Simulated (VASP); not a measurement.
# SrBe3 (Fm-3m) in VASP: single point with r2SCAN+D3(BJ)

Aim: the single point of SrBe3 with r2SCAN+D3(BJ).

Program: VASP 6.6.1. These are calculated values, not measurements. Logs are shortened: lines on timing, memory, paths and dates and some standing lists are left out, and cuts for length are marked.

## Step 1: The cell of the first run

Symmetry: Fm-3m, No. 225, cubic system. The conventional cell has a = 6.359 Å, b = 6.359 Å, c = 6.359 Å, α = 90.00°, β = 90.00°, γ = 90.00°. Sr (site symmetry m-3m) has 14 Be at 2.75 to 3.18 Å within 3.6 Å. Within 3.6 Å of Be (site symmetry m-3m) lie 8 Be at 2.75 Å and 6 Sr at 3.18 Å. Be (site symmetry -43m) has 4 Sr at 2.75 Å and 10 Be at 2.75 to 3.18 Å within 3.6 Å.

## Step 2: Single point, r2SCAN+D3(BJ)

The input, POSCAR:

```
SrBe3
1.0
    0.0000000000      3.1796794001      3.1796794001
    3.1796794001      0.0000000000      3.1796794001
    3.1796794001      3.1796794001      0.0000000000
Sr Be
1 3
Direct
    0.0000000000      0.0000000000      0.0000000000
    0.5000000000      0.5000000000      0.5000000000
    0.2500000000      0.2500000000      0.2500000000
    0.7500000000      0.7500000000      0.7500000000
```

The input, INCAR.step1:

```
SYSTEM = SrBe3
  PREC = Accurate
  ENCUT = 660
  ISMEAR = -1
  SIGMA = 0.05
  LREAL = .False.
  LASPH = .True.
  NELM = 120
  NBANDS = 16
  GGA = PE
  ALGO = Normal
  EDIFF = 1E-5
  LWAVE = .True.
  LCHARG = .False.
  GGA_COMPAT = .False.
```

The input, INCAR.step2:

```
SYSTEM = SrBe3
  PREC = Accurate
  ENCUT = 660
  EDIFF = 1E-6
  ISMEAR = -1
  SIGMA = 0.05
  LREAL = .False.
  LASPH = .True.
  NELM = 120
  ALGO = Normal
  ISIF = 2
  LWAVE = .False.
  LCHARG = .False.
  METAGGA = R2SCAN
  LMIXTAU = .True.
  IVDW = 12
  VDW_S6 = 1.0
  VDW_S8 = 0.78981345
  VDW_A1 = 0.49484001
  VDW_A2 = 5.73083694
  NBANDS = 16
  ISTART = 1
  GGA_COMPAT = .False.
```

The input, KPOINTS:

```
Automatic mesh
0
Gamma
  7 7 7
  0 0 0
```

Potentials or basis: VASP PAW PBE potentials, release 64 (Sr_sv, Be).

The run is started by

```sh
$ cat potpaw_PBE.64/Sr_sv/POTCAR potpaw_PBE.64/Be/POTCAR > POTCAR
$ cp INCAR.step1 INCAR
$ mpirun -np 1 vasp_std > vasp.out
$ cp INCAR.step2 INCAR
$ mpirun -np 1 vasp_std > vasp.out
```

OUTCAR:

```text
SYSTEM = SrBe3
   PREC = Accurate
   ENCUT = 660
   EDIFF = 1E-6
   ISMEAR = -1
   LREAL = .False.
   LASPH = .True.
   NELM = 120
   ISIF = 2
   METAGGA = R2SCAN
   IVDW = 12
   ISTART = 1
 IVDW          = 12

 ion  position               nearest neighbor table
   1  0.000  0.000  0.000-   4 2.75   4 2.75   4 2.75   3 2.75   4 2.75   3 2.75   3 2.75   3 2.75
                             2 3.18   2 3.18   2 3.18   2 3.18   2 3.18   2 3.18
   2  0.500  0.500  0.500-   1 3.18   1 3.18   1 3.18   1 3.18   1 3.18   1 3.18
   3  0.250  0.250  0.250-   1 2.75   1 2.75   1 2.75   1 2.75
   4  0.750  0.750  0.750-   1 2.75   1 2.75   1 2.75   1 2.75

  LATTYP: Found a face centered cubic cell.
 ALAT       =     6.3593588002

  Lattice vectors:

 A1 = (   0.0000000000,   3.1796794001,   3.1796794001)
 A2 = (   3.1796794001,   0.0000000000,   3.1796794001)
 A3 = (   3.1796794001,   3.1796794001,   0.0000000000)

Analysis of symmetry for initial positions (statically):
=====================================================================
 Subroutine PRICEL returns:
 Original cell was already a primitive cell.

 Routine SETGRP: Setting up the symmetry group for a
 face centered cubic supercell.

 Subroutine GETGRP returns: Found 48 space group operations
 (whereof 48 operations were pure point group operations)
 out of a pool of 48 trial point group operations.

The static configuration has the point symmetry O_h .

Analysis of symmetry for dynamics (positions and initial velocities):
=====================================================================
 Subroutine PRICEL returns:
 Original cell was already a primitive cell.

 Routine SETGRP: Setting up the symmetry group for a
 face centered cubic supercell.

 Subroutine GETGRP returns: Found 48 space group operations
 (whereof 48 operations were pure point group operations)
 out of a pool of 48 trial point group operations.

The dynamic configuration has the point symmetry O_h .

 Subroutine INISYM returns: Found 48 space group operations
 (whereof 48 operations are pure point group operations),
 and found     1 'primitive' translations

----------------------------------------------------------------------------------------

                                     Primitive cell

  volume of cell :      64.2954

  direct lattice vectors                    reciprocal lattice vectors
     0.000000000  3.179679400  3.179679400    -0.157248558  0.157248558  0.157248558
     3.179679400  0.000000000  3.179679400     0.157248558 -0.157248558  0.157248558
     3.179679400  3.179679400  0.000000000     0.157248558  0.157248558 -0.157248558

  length of vectors
     4.496745732  4.496745732  4.496745732     0.272362492  0.272362492  0.272362492

  position of ions in fractional coordinates (direct lattice)
     0.000000000  0.000000000  0.000000000
     0.500000000  0.500000000  0.500000000
     0.250000000  0.250000000  0.250000000
     0.750000000  0.750000000  0.750000000

  ion indices of the primitive-cell ions
   primitive index   ion index
                 1           1
                 2           2
                 3           3
                 4           4

----------------------------------------------------------------------------------------

 KPOINTS: Automatic mesh

Automatic generation of k-mesh.
 Grid dimensions read from file:
 generate k-points for:    7    7    7

 Generating k-lattice:

  Cartesian coordinates                     Fractional coordinates (reciprocal lattice)
    -0.022464080  0.022464080  0.022464080     0.142857143  0.000000000  0.000000000
     0.022464080 -0.022464080  0.022464080     0.000000000  0.142857143  0.000000000
     0.022464080  0.022464080 -0.022464080     0.000000000  0.000000000  0.142857143

  Length of vectors
     0.038908927  0.038908927  0.038908927

  Shift w.r.t. Gamma in fractional coordinates (k-lattice)
     0.000000000  0.000000000  0.000000000

 Subroutine IBZKPT returns following result:
 ===========================================

 Found     20 irreducible k-points:

 Following reciprocal coordinates:
            Coordinates               Weight
  0.000000  0.000000  0.000000      1.000000
  0.142857  0.000000  0.000000      8.000000
  0.285714  0.000000  0.000000      8.000000
  0.428571  0.000000  0.000000      8.000000
  0.142857  0.142857  0.000000      6.000000
  0.285714  0.142857  0.000000     24.000000
[... 12 lines left out ...]
 -0.428571  0.428571  0.142857     24.000000
 -0.285714  0.428571  0.142857     24.000000
   k-points           NKPTS =     20   k-points in BZ     NKDIM =     20   number of bands    NBANDS=     16
   number of dos      NEDOS =    301   number of ions     NIONS =      4
   total plane-waves  NPLWV =  64000
   dimension x,y,z NGX =    40 NGY =   40 NGZ =   40
   dimension x,y,z NGXF=    80 NGYF=   80 NGZF=   80
   ions per type =               1   3
   NGX,Y,Z   is equivalent  to a cutoff of  14.79, 14.79, 14.79 a.u.
   NGXF,Y,Z  is equivalent  to a cutoff of  29.58, 29.58, 29.58 a.u.
 SYSTEM =  SrBe3
   PREC   = accura    normal or accurate (medium, high low for compatibility)
   ISTART =      1    job   : 0-new  1-cont  2-samecut
   ICHARG =      0    charge: 1-file 2-atom 10-const
   ISPIN  =      1    spin polarized calculation?
   LNONCOLLINEAR =      F non collinear calculations
   LSORBIT =      F    spin-orbit coupling
   LASPH  =      T    aspherical Exc in radial PAW
   ENCUT  =  660.0 eV  48.51 Ry    6.96 a.u.   9.42  9.42  9.42*2*pi/ulx,y,z
   NELM   =    120;   NELMIN=  2; NELMDL=  0     # of ELM steps
   EDIFF  = 0.1E-05   stopping-criterion for ELM
   LREAL  =      F    real-space projection
   EDIFFG = 0.1E-04   stopping-criterion for IOM
   NSW    =      0    number of steps for IOM
   IBRION =     -1    ionic relax: 0-MD 1-quasi-New 2-CG
   NFREE  =      0    steps in history (QN), initial steepest desc. (CG)
   ISIF   =      2    stress and relaxation
   ISYM   =      2    0-nonsym 1-usesym 2-fastsym
   POTIM  = 0.5000    time-step for ionic-motion
   TEBEG  =    0.0;   TEEND  =   0.0 temperature during run
   PSTRESS=    0.0 pullay stress
   NELECT =      16.0000    total number of electrons
   NUPDOWN=      -1.0000    fix difference up-down
   EMIN   =  10.00;   EMAX   =-10.00  energy-range for DOS
   EFERMI =   0.00;   METHOD = LEGACY
   ISMEAR =    -1;   SIGMA  =   0.05  broadening in eV -4-tet -1-fermi 0-gaus
   EFERMI_NEDOS =   21; number of points for ismear=-14 and -15
   IALGO  =     38    algorithm
   IMIX   =      4    mixing-type and parameters
     AMIX     =   0.40;   BMIX     =  1.00
     AMIX_MAG =   1.60;   BMIX_MAG =  1.00
  volume/ion in A,a.u.               =      16.07       108.47
  Fermi-wavevector in a.u.,A,eV,Ry     =   1.029726  1.945899 14.426730  1.060335
  Thomas-Fermi vector in A             =   2.163788
   LORBIT       =      0    0 simple, 1 ext, 2 COOP (PROOUT), +10 PAW based schemes
   METAGGA = R2SCAN    functional components
   LHFCALC =     F    Hartree Fock is set to
   AEXX    =    0.0000 exact exchange contribution
   IVDW    =    12    specifies the selected vdW correction
   LEPSILON=     F    determine dielectric tensor
   LRPA    =     F    only Hartree local field effects (RPA)
 non-spin polarized calculation
  energy-cutoff  :      660.00
  volume of cell :       64.30
 maximum number of plane-waves:      2509
 NGX is ok and might be reduce to    40
   NGX = 19   NGY = 19   NGZ = 19

 number of electron      16.0000000 magnetization

 Free energy of the ion-electron system (eV)
  ---------------------------------------------------
  ext. energy  EPLUGINS =         0.00000000
  ---------------------------------------------------
  free energy    TOTEN  =       -24.92143653 eV

  energy without entropy =      -24.90817279  energy(sigma->0) =      -24.91480466

 E-fermi :   3.0029     XC(G=0): -10.0868

 val. band max:        3.0023823971   @ k =  -0.2857   0.1429   0.0000
 cond. band min:       3.0719399736   @ k =   0.4286   0.2857   0.0000
 fundamental gap:      0.0695575765
 Fermi energy:         3.0028591165

 k-point     1 :       0.0000    0.0000    0.0000
  band No.  band energies     occupation
      1     -31.8952      2.00000
      2     -13.4641      2.00000
      3     -13.4641      2.00000
      4     -13.4641      2.00000
      5      -3.7953      2.00000
      6       2.8802      1.84152
[... 8 lines left out ...]
     15       9.7427      0.00000
     16      11.1582      0.00000

 k-point     2 :       0.1429    0.0000    0.0000
  band No.  band energies     occupation
      1     -31.8929      2.00000
      2     -13.5175      2.00000
      3     -13.4710      2.00000
      4     -13.4710      2.00000
      5      -3.5165      2.00000
      6       2.1336      2.00000
[... 8 lines left out ...]
     15      10.0348      0.00000
     16      10.3432      0.00000

 k-point     3 :       0.2857    0.0000    0.0000
  band No.  band energies     occupation
      1     -31.8877      2.00000
      2     -13.6333      2.00000
      3     -13.4864      2.00000
      4     -13.4864      2.00000
      5      -2.7509      2.00000
      6       0.8787      2.00000
[... 8 lines left out ...]
     15       9.4802      0.00000
     16      10.7775      0.00000

 k-point     4 :       0.4286    0.0000    0.0000
  band No.  band energies     occupation
      1     -31.8836      2.00000
      2     -13.7225      2.00000
      3     -13.4985      2.00000
      4     -13.4985      2.00000
      5      -1.6840      2.00000
      6      -0.3672      2.00000
[... 8 lines left out ...]
     15      11.0426      0.00000
     16      12.7602      0.00000
[... 248 lines left out ...]
 k-point    18 :      -0.4286    0.2857    0.1429
  band No.  band energies     occupation
      1     -31.8809      2.00000
      2     -13.6827      2.00000
      3     -13.5827      2.00000
      4     -13.5281      2.00000
      5      -1.1202      2.00000
      6       0.0387      2.00000
[... 8 lines left out ...]
     15      10.8120      0.00000
     16      12.1024      0.00000

 k-point    19 :      -0.4286    0.4286    0.1429
  band No.  band energies     occupation
      1     -31.8795      2.00000
      2     -13.6811      2.00000
      3     -13.5890      2.00000
      4     -13.5598      2.00000
      5      -0.9460      2.00000
      6       0.5287      2.00000
[... 8 lines left out ...]
     15      10.8553      0.00000
     16      12.0750      0.00000

 k-point    20 :      -0.2857    0.4286    0.1429
  band No.  band energies     occupation
      1     -31.8792      2.00000
      2     -13.6492      2.00000
      3     -13.6365      2.00000
      4     -13.5547      2.00000
      5      -0.4016      2.00000
      6       0.2664      2.00000
[... 8 lines left out ...]
     15      10.9451      0.00000
     16      12.3955      0.00000

------------------------ aborting loop because EDIFF is reached ----------------------------------------

 Edisp (eV)   -0.51744

 E8    (eV) :    -0.1748

  FORCE on cell =-STRESS in cart. coord.  units (eV):
  Direction    XX          YY          ZZ          XY          YZ          ZX
  --------------------------------------------------------------------------------------
  -------------------------------------------------------------------------------------
  Total      -0.06311    -0.06311    -0.06311     0.00000     0.00000    -0.00000
  in kB      -1.57254    -1.57254    -1.57254     0.00000     0.00000    -0.00000
  external pressure =       -1.57 kB  Pullay stress =        0.00 kB

 VOLUME and BASIS-vectors are now :
 -----------------------------------------------------------------------------
  energy-cutoff  :      660.00
  volume of cell :       64.30
      direct lattice vectors                 reciprocal lattice vectors
     0.000000000  3.179679400  3.179679400    -0.157248558  0.157248558  0.157248558
     3.179679400  0.000000000  3.179679400     0.157248558 -0.157248558  0.157248558
     3.179679400  3.179679400  0.000000000     0.157248558  0.157248558 -0.157248558

 POSITION                                       TOTAL-FORCE (eV/Angst)
 -----------------------------------------------------------------------------------
      0.00000      0.00000      0.00000        -0.000000      0.000000      0.000000
      3.17968      3.17968      3.17968        -0.000000      0.000000      0.000000
      1.58984      1.58984      1.58984        -0.000000     -0.000000      0.000000
      4.76952      4.76952      4.76952         0.000000      0.000000     -0.000000
 -----------------------------------------------------------------------------------
    total drift:                               -0.000000      0.000000     -0.000000

  FREE ENERGIE OF THE ION-ELECTRON SYSTEM (eV)
  ---------------------------------------------------
  free  energy   TOTEN  =       -25.4388792903 eV

  energy  without entropy=      -25.4256155466  energy(sigma->0) =      -25.43224742
```

It took 2.2 min on 1 thread of Intel Xeon 8481C, shared host; peak memory 0.28 GiB.

Results:

```
Free energy                : -25.4389 eV
Pressure                   : -0.2 GPa
Band gap on the k mesh     : zero (bands 8 and 9 overlap by 0.86 eV)
Dispersion energy per atom : -0.129 eV
```

Caveat: three body term missing; the PAW data sets were made with another functional, which shifts forces and pressure a little.

The gap in the log of VASP goes by the Fermi energy; the results here count the filled bands.